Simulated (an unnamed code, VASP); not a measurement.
# Al19As19H30 (AlAs wire along [111], 38 atoms a period, H-terminated): VASP beside the unnamed code, part 2 of 2

Aim: how closely do two programs agree when they are given the same cell, functional and k mesh? The structure shown is the start of the unnamed-code relaxation below; VASP solves that cell, so the two are compared at the walk's first step.

VASP 6.6.1 and the unnamed code.

So far: The starting structure; the unnamed code: relaxation, PBE.

### Step 3. VASP: single point, PBE, start cell

Level of this step: PBE; plane waves and PAW (Al, As, H) (VASP).

The same cell, functional, mesh and smearing now go to VASP, with its own data sets.

Lines of VASP's logs that name or quote its potential files are left out.

Input file INCAR:

```
SYSTEM = Al19As19H30
PREC = Accurate
ENCUT = 400
EDIFF = 1E-06
NELM = 120
ISMEAR = -1
SIGMA = 0.05
LREAL = Auto
ALGO = Normal
GGA = PE
NBANDS = 144
LORBIT = 11
LWAVE = .FALSE.
LCHARG = .FALSE.
ISIF = 2
LASPH = .TRUE.
GGA_COMPAT = .FALSE.
EFERMI = MIDGAP
KPAR = 4
```

Input file POSCAR:

```
Al19As19H30
1.0
   17.4670000000      0.0000000000      0.0000000000
    0.0000000000     19.0990000000      0.0000000000
    0.0000000000      0.0000000000      9.9246510000
Al As H
19 19 30
Direct
    0.2680356100      0.5004835855      0.0000000000
    0.3840178050      0.6842049322      0.0000000000
    0.5000000000      0.5004835855      0.0000000000
    0.6159821950      0.6842049322      0.0000000000
    0.2680356100      0.6229644484      0.3333333333
    0.3840178050      0.4392431017      0.3333333333
    0.5000000000      0.6229644484      0.3333333333
    0.5000000000      0.2555217551      0.3333333333
    0.6159821950      0.4392431017      0.3333333333
    0.7319643900      0.6229644484      0.3333333333
    0.2680356100      0.3780026703      0.6666666667
    0.3840178050      0.5617240170      0.6666666667
    0.5000000000      0.3780026703      0.6666666667
    0.5000000000      0.7454453636      0.6666666667
    0.6159821950      0.5617240170      0.6666666667
    0.7319643900      0.3780026703      0.6666666667
    0.3840178050      0.3167622389      0.0000000000
    0.6159821950      0.3167622389      0.0000000000
    0.7319643900      0.5004835855      0.0000000000
    0.2680356100      0.5004835855      0.2500000252
    0.3840178050      0.3167622389      0.2500000252
    0.3840178050      0.6842049322      0.2500000252
    0.5000000000      0.5004835855      0.2500000252
    0.6159821950      0.3167622389      0.2500000252
    0.6159821950      0.6842049322      0.2500000252
    0.7319643900      0.5004835855      0.2500000252
    0.2680356100      0.6229644484      0.5833333585
    0.3840178050      0.4392431017      0.5833333585
    0.5000000000      0.6229644484      0.5833333585
    0.5000000000      0.2555217551      0.5833333585
    0.6159821950      0.4392431017      0.5833333585
    0.7319643900      0.6229644484      0.5833333585
    0.2680356100      0.3780026703      0.9166666919
    0.3840178050      0.5617240170      0.9166666919
    0.5000000000      0.3780026703      0.9166666919
    0.5000000000      0.7454453636      0.9166666919
    0.6159821950      0.5617240170      0.9166666919
    0.7319643900      0.3780026703      0.9166666919
    0.1946458465      0.6617154301      0.2806027134
    0.5000000000      0.1780197916      0.2806027134
    0.8053541535      0.6617154301      0.2806027134
    0.1955806950      0.4622262422      0.3020588835
    0.3115628900      0.2785048955      0.3020588835
    0.3840178050      0.7607196188      0.3020588835
    0.6159821950      0.7607196188      0.3020588835
    0.6884371100      0.2785048955      0.3020588835
    0.8044193050      0.4622262422      0.3020588835
    0.1946458465      0.4167536520      0.6139360467
    0.2680356100      0.3005007068      0.6139360467
    0.4266101792      0.7841963454      0.6139360467
    0.5733898208      0.7841963454      0.6139360467
    0.7319643900      0.3005007068      0.6139360467
    0.8053541535      0.4167536520      0.6139360467
    0.1955806950      0.5847071051      0.6353922168
    0.2680356100      0.6994791350      0.6353922168
    0.4275450850      0.2172644117      0.6353922168
    0.5724549150      0.2172644117      0.6353922168
    0.7319643900      0.6994791350      0.6353922168
    0.8044193050      0.5847071051      0.6353922168
    0.1946458465      0.5392345673      0.9472693801
    0.3106279842      0.7229559139      0.9472693801
    0.3840178050      0.2392602230      0.9472693801
    0.6159821950      0.2392602230      0.9472693801
    0.6893720158      0.7229559139      0.9472693801
    0.8053541535      0.5392345673      0.9472693801
    0.1955806950      0.3397453270      0.9687256509
    0.5000000000      0.8219600503      0.9687256509
    0.8044193050      0.3397453270      0.9687256509
```

Input file KPOINTS:

```
Automatic mesh
0
Gamma
1 1 9
0 0 0
```

Potentials, in the order of the species: Al, As and H (PBE family, release 64).

On the command line:

```console
$ mpirun -np 8 vasp_std
```

Numbers of over 12 decimals in the logs are rounded to 6 here.

Output:

```text
[banner, memory and clock lines left out]
running    8 mpi-ranks, on    1 nodes
[...]
|                                                                             |
|           W    W    AA    RRRRR   N    N  II  N    N   GGGG   !!!           |
|           W    W   A  A   R    R  NN   N  II  NN   N  G    G  !!!           |
|           W    W  A    A  R    R  N N  N  II  N N  N  G       !!!           |
|           W WW W  AAAAAA  RRRRR   N  N N  II  N  N N  G  GGG   !            |
|           WW  WW  A    A  R   R   N   NN  II  N   NN  G    G                |
|           W    W  A    A  R    R  N    N  II  N    N   GGGG   !!!           |
|                                                                             |
|     For optimal performance we recommend to set                             |
|       NCORE = 2 up to number-of-cores-per-socket                            |
|     NCORE specifies how many cores store one orbital (NPAR=cpu/NCORE).      |
|     This setting can greatly improve the performance of VASP for DFT.       |
|     The default, NCORE=1 might be grossly inefficient on modern             |
|     multi-core architectures or massively parallel machines. Do your        |
|     Unfortunately you need to use the default for GW and RPA                |
|     calculations (for HF NCORE is supported but not extensively tested      |
|     yet).                                                                   |
|                                                                             |

 LDA part: xc-table for (Slater+PW92), standard interpolation
 POSCAR, INCAR and KPOINTS ok, starting setup
[...]
entering main loop
       N       E                     dE             d eps       ncg     rms          rms(c)
DAV:   1     0.822240671680E+03    0.82224E+03   -0.46679E+04  1440   0.717E+02
DAV:   2    -0.141230083007E+03   -0.96347E+03   -0.93045E+03  2000   0.150E+02
DAV:   3    -0.274902233168E+03   -0.13367E+03   -0.13256E+03  1776   0.580E+01
DAV:   4    -0.280613332525E+03   -0.57111E+01   -0.56977E+01  1880   0.138E+01
[...]
DAV:  23    -0.266847377258E+03   -0.10729E-04   -0.33974E-07  1416   0.995E-04    0.629E-04
DAV:  24    -0.266847383804E+03   -0.65457E-05   -0.39953E-07  1216   0.820E-04    0.225E-04
DAV:  25    -0.266847384692E+03   -0.88783E-06   -0.10877E-07  1328   0.418E-04
   1 F= -.26684738E+03 E0= -.26684738E+03  d E =-.237679E-11
```

Parts of OUTCAR (step 3):

```text
 POSITION                                       TOTAL-FORCE (eV/Angst)
 -----------------------------------------------------------------------------------
      4.68178      9.55874      0.00000        -0.299719     -0.107958     -0.218109
      6.70764     13.06763      0.00000        -0.054188      0.313661     -0.217393
      8.73350      9.55874      0.00000         0.000000      0.001793     -0.411263
     10.75936     13.06763      0.00000         0.054188      0.313661     -0.217393
      4.68178     11.89800      3.30822        -0.426169      0.248142     -0.207749
      6.70764      8.38910      3.30822        -0.291423     -0.166735      0.404738
      8.73350     11.89800      3.30822         0.000000      0.338085      0.404329
      8.73350      4.88021      3.30822         0.000000     -0.488424     -0.206048
     10.75936      8.38910      3.30822         0.291423     -0.166735      0.404738
     12.78522     11.89800      3.30822         0.426169      0.248142     -0.207749
      4.68178      7.21947      6.61643        -0.345115     -0.197913     -0.182356
      6.70764     10.72837      6.61643         0.480257     -0.276510      0.311117
      8.73350      7.21947      6.61643         0.000000      0.554045      0.310423
      8.73350     14.23726      6.61643         0.000000      0.397492     -0.179967
[...]
-----------------------------------------------------------------------------------
    total drift:                                0.000000     -0.005455     -0.008286

  FREE ENERGIE OF THE ION-ELECTRON SYSTEM (eV)
  ---------------------------------------------------
  free  energy   TOTEN  =      -266.8473846916 eV

  energy  without entropy=     -266.8473846916  energy(sigma->0) =     -266.84738469

[... 2 further parts left out ...]
```

The gap is read on the k-mesh alone, so it is an upper bound where the band edges lie off the mesh.

### Step 4. Comparison

Known differences besides the potentials themselves: the data sets hold 372 valence electrons in the unnamed code (on its PAW soft_1 files) and 182 in VASP; the cutoff is 420 eV in the unnamed code and 400 eV in VASP (PREC = Accurate, projectors in real space). Total energies have different zeros and are not compared.

Forces on 10 of the 68 atoms, those with the largest forces and the largest differences (eV/Å; atoms numbered as in POSCAR):

| atom | unnamed code x, y, z | VASP x, y, z |
| --- | --- | --- |
| Al13 | 0.000, 0.563, 0.313 | 0.000, 0.554, 0.310 |
| As30 | 0.000, -0.006, 0.100 | 0.000, 0.063, 0.052 |
| H54 | 0.453, 0.574, -0.034 | 0.394, 0.542, -0.009 |
| H55 | -0.271, -0.679, -0.034 | -0.272, -0.612, -0.009 |
| H56 | 0.724, 0.105, -0.034 | 0.666, 0.070, -0.010 |
| H57 | -0.724, 0.105, -0.034 | -0.666, 0.070, -0.010 |
| H58 | 0.271, -0.679, -0.034 | 0.272, -0.612, -0.009 |
| H59 | -0.453, 0.574, -0.034 | -0.394, 0.542, -0.009 |
| H66 | 0.456, 0.263, -0.170 | 0.394, 0.227, -0.144 |
| H67 | 0.000, -0.528, -0.170 | 0.000, -0.455, -0.144 |

The forces differ by 26 meV/Å r.m.s., which is 9.8 % of the r.m.s. force of 0.267 eV/Å (both taken over all components).

### Step 5. Outcome

- r.m.s. force difference (single point, PBE, start cell): 9.8 % of the r.m.s. force

In words: The r.m.s. force difference is 9.8 % of the r.m.s. force (single point, PBE, start cell), beyond the 3 % picked in this series as the mark of a large difference. The data sets hold unlike numbers of valence electrons (372 in the unnamed code and 182 in VASP), so part of the differences may come from the potentials. What causes the difference of the single point, PBE, start cell pair stays open here. VASP runs on this material, other cells and data sets included, that failed, so that no pair exists: single point, PBE (timeout). How closely two codes agree says nothing of how well the functional describes the real material.

[Lines on the potential files, build, host, timing and source positions are cut from VASP's logs without a mark.]

[Logs are printed without paths, hosts, clocks, repeated set-up lines and the standing remarks that a program may print on its own settings, such as how far it seeks lower states.]

[Hosts, paths, dates, database ids (printed as entryN), source tags and the programs' standing remarks are cut or masked in the printed files.]

[VASP runs that did not converge can be left out without a line of their own.]
